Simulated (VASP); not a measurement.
These are PBE GGA, VASP's PBE PAW potentials (set 64) (plane waves; VASP 6.6.1) values and carry that method's errors.

VASP ran on this input.

### INCAR
```
ISIF = 2   # forces and stress, cell fixed
GGA = PE   # PBE
ISPIN = 2
SIGMA = 0.1   # width (eV)
ISMEAR = -1   # Fermi-Dirac
EDIFF = 1E-6   # SCF stop (eV)
ALGO = Normal
LMAXMIX = 4   # l cut-off of mixed one-centre charges
SYSTEM = MnO2
LREAL = .False.
LWAVE = .False.
LORBIT = 11
LCHARG = .False.
LASPH = .True.   # aspherical one-centre terms
NELM = 100
ENCUT = 400   # plane-wave cut-off (eV)
PREC = Accurate
```

File POSCAR:
```
MnO2
1
    4.3163720000     0.0000000000     0.0000000000
    0.0000000000     4.3163720000     0.0000000000
    0.0000000000     0.0000000000     2.8123190000
Mn O
2 4
Direct
  0.0000000000   0.0000000000   0.0000000000
  0.5000000000   0.5000000000   0.5000000000
  0.3049200000   0.3049200000   0.0000000000
  0.6950800000   0.6950800000   0.0000000000
  0.1950800000   0.8049200000   0.5000000000
  0.8049200000   0.1950800000   0.5000000000
```

**KPOINTS**
```
Automatic mesh
0
Gamma
5 5 8
0 0 0
```

POTCAR, in this order: Mn_pv O (PBE.64 set). Program: vasp_std. The INCAR's line for the spin-polarised start is left out here.

The resulting files:

OUTCAR:
```
 ion  position               nearest neighbor table
   1  0.000  0.000  0.000-   5 1.84   6 1.84   5 1.84   6 1.84   3 1.86   4 1.86
   2  0.500  0.500  0.500-   3 1.84   4 1.84   3 1.84   4 1.84   5 1.86   6 1.86
   3  0.305  0.305  0.000-   2 1.84   2 1.84   1 1.86
   4  0.695  0.695  0.000-   2 1.84   2 1.84   1 1.86
   5  0.195  0.805  0.500-   1 1.84   1 1.84   2 1.86
   6  0.805  0.195  0.500-   1 1.84   1 1.84   2 1.86
  LATTYP: Found a simple tetragonal cell.
 ALAT       =     4.3163720000
 C/A-ratio  =     0.6515469473
 Subroutine PRICEL returns:
 Original cell was already a primitive cell.
 Subroutine GETGRP returns: Found 16 space group operations
The static configuration has the point symmetry D_2h.
 The point group associated with its full space group is D_4h.
The dynamic configuration has the point symmetry D_2h.
The overall configuration has the point symmetry D_2h.
 Subroutine INISYM returns: Found 16 space group operations
 Subroutine IBZKPT returns following result:
 Found     30 irreducible k-points:

 Following reciprocal coordinates:
            Coordinates               Weight
  0.000000  0.000000  0.000000      1.000000
  0.200000  0.000000  0.000000      4.000000
  0.400000  0.000000  0.000000      4.000000
  0.200000  0.200000  0.000000      4.000000
  0.400000  0.200000  0.000000      8.000000
  0.400000  0.400000  0.000000      4.000000
  0.000000  0.000000  0.125000      2.000000
  0.200000  0.000000  0.125000      8.000000
  0.400000  0.000000  0.125000      8.000000
  0.200000  0.200000  0.125000      8.000000
  0.400000  0.200000  0.125000     16.000000
  0.400000  0.400000  0.125000      8.000000
  0.000000  0.000000  0.250000      2.000000
  0.200000  0.000000  0.250000      8.000000
  0.400000  0.000000  0.250000      8.000000
  0.200000  0.200000  0.250000      8.000000
  0.400000  0.200000  0.250000     16.000000
  0.400000  0.400000  0.250000      8.000000
  0.000000  0.000000  0.375000      2.000000
  0.200000  0.000000  0.375000      8.000000
  0.400000  0.000000  0.375000      8.000000
  0.200000  0.200000  0.375000      8.000000
  0.400000  0.200000  0.375000     16.000000
  0.400000  0.400000  0.375000      8.000000
  0.000000  0.000000  0.500000      1.000000
  0.200000  0.000000  0.500000      4.000000
  0.400000  0.000000  0.500000      4.000000
  0.200000  0.200000  0.500000      4.000000
  0.400000  0.200000  0.500000      8.000000
  0.400000  0.400000  0.500000      4.000000
   k-points           NKPTS =     30   k-points in BZ     NKDIM =     30   number of bands    NBANDS=     34
   number of dos      NEDOS =    301   number of ions     NIONS =      6
   total plane-waves  NPLWV =  14112
   dimension x,y,z NGX =    28 NGY =   28 NGZ =   18
   dimension x,y,z NGXF=    56 NGYF=   56 NGZF=   36
   ions per type =               2   4
   PREC   = accura    normal or accurate (medium, high low for compatibility)
   ISTART =      0    job   : 0-new  1-cont  2-samecut
   ICHARG =      2    charge: 1-file 2-atom 10-const
   ISPIN  =      2    spin polarized calculation?
   LNONCOLLINEAR =      F non collinear calculations
   LSORBIT =      F    spin-orbit coupling
   INIWAV =      1    electr: 0-lowe 1-rand  2-diag
   ENCUT  =  400.0 eV  29.40 Ry    5.42 a.u.   7.04  7.04  4.59*2*pi/ulx,y,z
   NELM   =    100;   NELMIN=  2; NELMDL= -5     # of ELM steps
   EDIFF  = 0.1E-05   stopping-criterion for ELM
   LREAL  =      F    real-space projection
   NLSPLINE    = F    spline interpolate recip. space projectors
   LMAXMIX     =    4 max onsite mixed and CHGCAR
   VOSKOWN=      0    Vosko Wilk Nusair interpolation
   EDIFFG = 0.1E-04   stopping-criterion for IOM
   NSW    =      0    number of steps for IOM
...
```

### OSZICAR
```
       N       E                     dE             d eps       ncg     rms          rms(c)
DAV:   1     0.563940349441E+03    0.56394E+03   -0.24459E+04  4272   0.152E+03
DAV:   2    -0.118298144692E+02   -0.57577E+03   -0.52821E+03  4458   0.469E+02
DAV:   3    -0.621086245136E+02   -0.50279E+02   -0.49588E+02  4304   0.152E+02
DAV:   4    -0.630256667069E+02   -0.91704E+00   -0.91460E+00  4330   0.212E+01
DAV:   5    -0.630364918893E+02   -0.10825E-01   -0.10821E-01  4308   0.244E+00    0.496E+01
DAV:   6    -0.556651366690E+02    0.73714E+01   -0.96844E+01  4738   0.104E+02    0.477E+01
DAV:   7    -0.499771836165E+02    0.56880E+01   -0.63170E+01  4276   0.106E+02    0.230E+01
DAV:   8    -0.480298240493E+02    0.19474E+01   -0.61660E+00  4278   0.233E+01    0.104E+01
DAV:   9    -0.474667343755E+02    0.56309E+00   -0.14025E+00  5212   0.141E+01    0.374E+00
DAV:  10    -0.474803140160E+02   -0.13580E-01   -0.29812E-01  4268   0.379E+00    0.223E+00
DAV:  11    -0.474770810397E+02    0.32330E-02   -0.27033E-02  4278   0.153E+00    0.108E+00
DAV:  12    -0.474742664105E+02    0.28146E-02   -0.14316E-02  4552   0.158E+00    0.242E-01
DAV:  13    -0.474742126795E+02    0.53731E-04   -0.14170E-03  4378   0.305E-01    0.854E-02
DAV:  14    -0.474741810969E+02    0.31583E-04   -0.25306E-04  4282   0.989E-02    0.702E-02
DAV:  15    -0.474741589807E+02    0.22116E-04   -0.14745E-04  4280   0.163E-01    0.257E-02
DAV:  16    -0.474741593176E+02   -0.33687E-06   -0.91198E-06  4138   0.359E-02
   1 F= -.47474159E+02 E0= -.47449291E+02  d E =-.497371E-01  mag=     5.8304
```

**OUTCAR**
```
------------------------ aborting loop because EDIFF is reached ----------------------------------------
  FORCE on cell =-STRESS in cart. coord.  units (eV):
  Direction    XX          YY          ZZ          XY          YZ          ZX
  --------------------------------------------------------------------------------------
  Total        4.8863332      4.8863332      5.7456709      0.0000000      0.0000000      0.0000000
  in kB      149.4140170    149.4140170    175.6907967      0.0000000      0.0000000      0.0000000
  external PRESSURE =     158.1729436 kB  Pullay stress =       0.0000000 kB
  volume of cell :       52.40
      direct lattice vectors                 reciprocal lattice vectors
     4.316372000  0.000000000  0.000000000     0.231676046  0.000000000  0.000000000
     0.000000000  4.316372000  0.000000000     0.000000000  0.231676046  0.000000000
     0.000000000  0.000000000  2.812319000     0.000000000  0.000000000  0.355578439
 POSITION                                       TOTAL-FORCE (eV/Angst)
 -----------------------------------------------------------------------------------
      0.00000      0.00000      0.00000        -0.000000      0.000000     -0.000000
      2.15819      2.15819      1.40616        -0.000000      0.000000     -0.000000
      1.31615      1.31615      0.00000        -0.222533     -0.222533      0.000000
      3.00022      3.00022      0.00000         0.222533      0.222533     -0.000000
      0.84204      3.47433      1.40616         0.222533     -0.222533     -0.000000
      3.47433      0.84204      1.40616        -0.222533      0.222533     -0.000000
 -----------------------------------------------------------------------------------
    total drift:                                0.000000      0.000000      0.000000
  FREE ENERGIE OF THE ION-ELECTRON SYSTEM (eV)
  ---------------------------------------------------
  free  energy   TOTEN  =       -47.4741593176 eV

  energy  without entropy=      -47.4244221738  energy(sigma->0) =      -47.44929075

 total charge

# of ion       s       p       d       tot
------------------------------------------
    1        0.381   6.528   4.973  11.882
    2        0.381   6.528   4.973  11.882
    3        1.597   3.515   0.000   5.112
    4        1.597   3.515   0.000   5.112
    5        1.597   3.515   0.000   5.112
    6        1.597   3.515   0.000   5.112
--------------------------------------------------
tot          7.150  27.115   9.947  44.211

 magnetization (x)

# of ion       s       p       d       tot
------------------------------------------
    1        0.017   0.032   2.548   2.596
    2        0.017   0.032   2.548   2.596
    3        0.001   0.106   0.000   0.107
    4        0.001   0.106   0.000   0.107
    5        0.001   0.106   0.000   0.107
    6        0.001   0.106   0.000   0.107
--------------------------------------------------
tot          0.038   0.488   5.095   5.621
```
(Selected blocks of OUTCAR.)

At this cut-off the stress carries a Pulay error, which pulls relaxed volumes low. The run has a spin-polarised start. Other spin orders were not tried in this run.

The structure is a computed database's rutile-type MnO2 entry with its cell scaled down on purpose, so the large positive pressure mainly reflects that compression and isn't a property of MnO2 at rest. How the phase stands against others isn't given here. Neither the cell nor the atoms were relaxed after the scaling.
